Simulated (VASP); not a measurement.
Level of theory: PBE GGA, VASP's PBE PAW potentials (set 64) (plane waves; VASP 6.6.1).

A VASP calculation is set up with these files.

### POSCAR
```
Br
1
    2.2400000000    -3.3350000000     0.0000000000
    2.2400000000     3.3350000000     0.0000000000
    0.0000000000     0.0000000000     8.7200000000
Br
4
Direct
  0.8642020000   0.8628450000   0.8909170000
  0.6400890000   0.6376310000   0.3847970000
  0.3631750000   0.3622570000   0.6116450000
  0.1325340000   0.1372670000   0.1126410000
```

### KPOINTS
```
K-points
0
G
6 6 6
```

**INCAR**
```
SIGMA=0.2   ! width (eV)
LMAXMIX=4   ! l cut-off of mixed one-centre charges
LREAL=.False.   ! projection in real space or not
ISMEAR=1
ENCUT=180   ! plane-wave cut-off (eV)
LWAVE=.False.
ALGO=Normal   ! blocked Davidson
EDIFF=1E-6
ISIF=2
GGA=PE
LASPH=.True.   ! aspherical one-centre terms
PREC=Accurate
SYSTEM=Br
NELM=100
LCHARG=.False.
```

POTCAR, in this order: Br (PBE.64 set). Program: vasp_std.

Output of the run:

OUTCAR:
```
 ion  position               nearest neighbor table
   1  0.864  0.863  0.891-   4 2.28
   2  0.640  0.638  0.385-   3 2.33
   3  0.363  0.362  0.612-   2 2.33
   4  0.133  0.137  0.113-   1 2.28
  LATTYP: Found a base centered orthorhombic cell.
 ALAT       =     4.4800000000
 B/A-ratio  =     1.4888392857
 C/A-ratio  =     1.9464285714
 Subroutine PRICEL returns:
 Original cell was already a primitive cell.
 Subroutine GETGRP returns: Found  1 space group operations
The static configuration has the point symmetry C_1 .
The dynamic configuration has the point symmetry C_1 .
 Subroutine INISYM returns: Found  1 space group operations
 Subroutine IBZKPT returns following result:
 Found    112 irreducible k-points:

 Following reciprocal coordinates:
            Coordinates               Weight
  0.000000  0.000000  0.000000      1.000000
  0.166667 -0.000000  0.000000      2.000000
 -0.000000  0.166667  0.000000      2.000000
  0.333333 -0.000000  0.000000      2.000000
 -0.000000  0.333333  0.000000      2.000000
  0.500000 -0.000000  0.000000      1.000000
 -0.000000  0.500000  0.000000      1.000000
  0.166667  0.166667  0.000000      2.000000
  0.333333  0.166667  0.000000      2.000000
  0.166667  0.333333  0.000000      2.000000
  0.500000  0.166667  0.000000      2.000000
  0.166667  0.500000  0.000000      2.000000
 -0.333333  0.166667  0.000000      2.000000
  0.166667 -0.333333  0.000000      2.000000
 -0.166667  0.166667  0.000000      2.000000
  0.333333  0.333333  0.000000      2.000000
  0.500000  0.333333  0.000000      2.000000
  0.333333  0.500000  0.000000      2.000000
 -0.333333  0.333333  0.000000      2.000000
  0.500000  0.500000  0.000000      1.000000
  0.000000  0.000000  0.166667      2.000000
  0.166667 -0.000000  0.166667      2.000000
 -0.166667  0.000000  0.166667      2.000000
 -0.000000  0.166667 -0.166667      2.000000
  0.000000 -0.166667 -0.166667      2.000000
  0.333333 -0.000000  0.166667      2.000000
 -0.333333  0.000000  0.166667      2.000000
 -0.000000  0.333333 -0.166667      2.000000
  0.000000 -0.333333 -0.166667      2.000000
  0.500000 -0.000000  0.166667      2.000000
 -0.000000  0.500000 -0.166667      2.000000
  0.166667  0.166667  0.166667      2.000000
 -0.166667 -0.166667  0.166667      2.000000
  0.333333  0.166667  0.166667      2.000000
 -0.333333 -0.166667  0.166667      2.000000
  0.166667  0.333333 -0.166667      2.000000
 -0.166667 -0.333333 -0.166667      2.000000
  0.500000  0.166667  0.166667      2.000000
  0.500000 -0.166667  0.166667      2.000000
  0.166667  0.500000 -0.166667      2.000000
   k-points           NKPTS =    112   k-points in BZ     NKDIM =    112   number of bands    NBANDS=     18
   number of dos      NEDOS =    301   number of ions     NIONS =      4
   total plane-waves  NPLWV =  12960
   dimension x,y,z NGX =    18 NGY =   18 NGZ =   40
   dimension x,y,z NGXF=    36 NGYF=   36 NGZF=   80
   ions per type =               4
   PREC   = accura    normal or accurate (medium, high low for compatibility)
   ISTART =      0    job   : 0-new  1-cont  2-samecut
   ICHARG =      2    charge: 1-file 2-atom 10-const
   ISPIN  =      1    spin polarized calculation?
   LNONCOLLINEAR =      F non collinear calculations
   LSORBIT =      F    spin-orbit coupling
   INIWAV =      1    electr: 0-lowe 1-rand  2-diag
   ENCUT  =  180.0 eV  13.23 Ry    3.64 a.u.   4.39  4.39  9.54*2*pi/ulx,y,z
   NELM   =    100;   NELMIN=  2; NELMDL= -5     # of ELM steps
...
```

OSZICAR:
```
       N       E                     dE             d eps       ncg     rms          rms(c)
DAV:   1     0.113095815028E+03    0.11310E+03   -0.66321E+03  4048   0.552E+02
DAV:   2    -0.736299413549E+00   -0.11383E+03   -0.11218E+03  5924   0.161E+02
DAV:   3    -0.670577671632E+01   -0.59695E+01   -0.59638E+01  4524   0.442E+01
DAV:   4    -0.675211679482E+01   -0.46340E-01   -0.46319E-01  5166   0.444E+00
DAV:   5    -0.675239006968E+01   -0.27327E-03   -0.27325E-03  4514   0.328E-01    0.126E+01
DAV:   6    -0.645631659074E+01    0.29607E+00   -0.21769E-01  4364   0.286E+00    0.824E+00
DAV:   7    -0.636212773761E+01    0.94189E-01   -0.46798E-01  4256   0.410E+00    0.697E-01
DAV:   8    -0.635376101905E+01    0.83667E-02   -0.45827E-02  4218   0.133E+00    0.360E-01
DAV:   9    -0.635380393170E+01   -0.42913E-04   -0.12087E-03  4970   0.199E-01    0.108E-01
DAV:  10    -0.635392262047E+01   -0.11869E-03   -0.13522E-04  4510   0.791E-02    0.276E-02
DAV:  11    -0.635393152977E+01   -0.89093E-05   -0.20385E-05  4408   0.296E-02    0.124E-02
DAV:  12    -0.635393340184E+01   -0.18721E-05   -0.39893E-06  4360   0.122E-02    0.473E-03
DAV:  13    -0.635393413861E+01   -0.73677E-06   -0.10199E-06  2352   0.696E-03
   1 F= -.63539341E+01 E0= -.63609059E+01  d E =0.209154E-01
```

OUTCAR:
```
------------------------ aborting loop because EDIFF is reached ----------------------------------------
  FORCE on cell =-STRESS in cart. coord.  units (eV):
  Direction    XX          YY          ZZ          XY          YZ          ZX
  --------------------------------------------------------------------------------------
  Total       -2.3772766     -2.4229419     -0.7429803      0.0107686      0.0195584      0.7340873
  in kB      -29.2347886    -29.7963626     -9.1368723      0.1324280      0.2405209      9.0275097
  external PRESSURE =     -22.7226745 kB  Pullay stress =       0.0000000 kB
  volume of cell :      130.28
      direct lattice vectors                 reciprocal lattice vectors
     2.240000000 -3.335000000  0.000000000     0.223214286 -0.149925037  0.000000000
     2.240000000  3.335000000  0.000000000     0.223214286  0.149925037  0.000000000
     0.000000000  0.000000000  8.720000000     0.000000000  0.000000000  0.114678899
 POSITION                                       TOTAL-FORCE (eV/Angst)
 -----------------------------------------------------------------------------------
      3.86859     -0.00453      7.76880        -0.468921      0.001489     -0.921684
      2.86209     -0.00820      3.35543         0.147289      0.009119     -0.336408
      1.62497     -0.00306      5.33354        -0.142417     -0.002237      0.366067
      0.60435      0.01578      0.98223         0.464048     -0.008371      0.892025
 -----------------------------------------------------------------------------------
    total drift:                               -0.000177      0.000511     -0.000147
  FREE ENERGIE OF THE ION-ELECTRON SYSTEM (eV)
  ---------------------------------------------------
  free  energy   TOTEN  =        -6.3539341386 eV

  energy  without entropy=       -6.3748494903  energy(sigma->0) =       -6.36090592
```
(Selected blocks of OUTCAR.)

### OUTCAR
```
 val. band max:        0.0032724725   @ k =  -0.0000   0.5000   0.5000

 cond. band min:       1.6884053292   @ k =   0.0000   0.0000   0.0000


 Fermi energy:         0.0360662461

 k-point     1 :       0.0000    0.0000    0.0000
  band No.  band energies     occupation
      1     -16.0430      2.00000
      2     -15.5610      2.00000
      3     -13.3265      2.00000
      4     -12.5319      2.00000
      5      -5.0238      2.00000
      6      -3.8291      2.00000
      7      -2.2013      2.00000
      8      -1.9926      2.00000
      9      -1.6927      2.00000
     10      -1.4813      2.00000
     11      -1.0405      2.00000
     12      -0.4077      2.00740
     13      -0.0575      1.70396
     14      -0.0285      1.51627
     15       1.6884     -0.00000
     16       2.5915     -0.00000
     17       6.0459      0.00000
     18       6.6673      0.00000

 k-point     2 :       0.1667   -0.0000    0.0000
  band No.  band energies     occupation
      1     -15.9812      2.00000
      2     -15.5334      2.00000
      3     -13.2728      2.00000
      4     -12.5886      2.00000
      5      -5.0222      2.00000
      6      -3.9967      2.00000
      7      -2.5532      2.00000
      8      -2.3345      2.00000
      9      -1.8714      2.00000
     10      -1.6678      2.00000
     11      -0.7556      2.00000
     12      -0.3098      2.03457
     13      -0.1760      2.06060
     14      -0.1437      2.02235
     15       1.7268     -0.00000
     16       2.5096     -0.00000
     17       6.6858      0.00000
     18       7.1126      0.00000

 k-point     3 :      -0.0000    0.1667    0.0000
  band No.  band energies     occupation
      1     -15.9807      2.00000
      2     -15.5334      2.00000
      3     -13.2731      2.00000
      4     -12.5891      2.00000
      5      -5.0231      2.00000
      6      -3.9973      2.00000
      7      -2.5543      2.00000
      8      -2.3340      2.00000
      9      -1.8754      2.00000
...
```

At this cut-off the stress carries a Pulay error, which pulls relaxed volumes low. The crystal has a gap, so the valence occupations below and above 2, the Fermi level at the valence band edge and the entropy term are artefacts of the wide Methfessel–Paxton smearing (ISMEAR = 1, SIGMA = 0.2), not signs of a metal.

The structure is a typed Br crystal. The cell was not relaxed at this level, atoms are displaced from their ideal sites. The run is one of a series of settings (ENCUT = 180, ISMEAR = 1, SIGMA = 0.2, KPOINTS 6×6×6 Γ-centred mesh against the base run), some of them coarse on purpose.
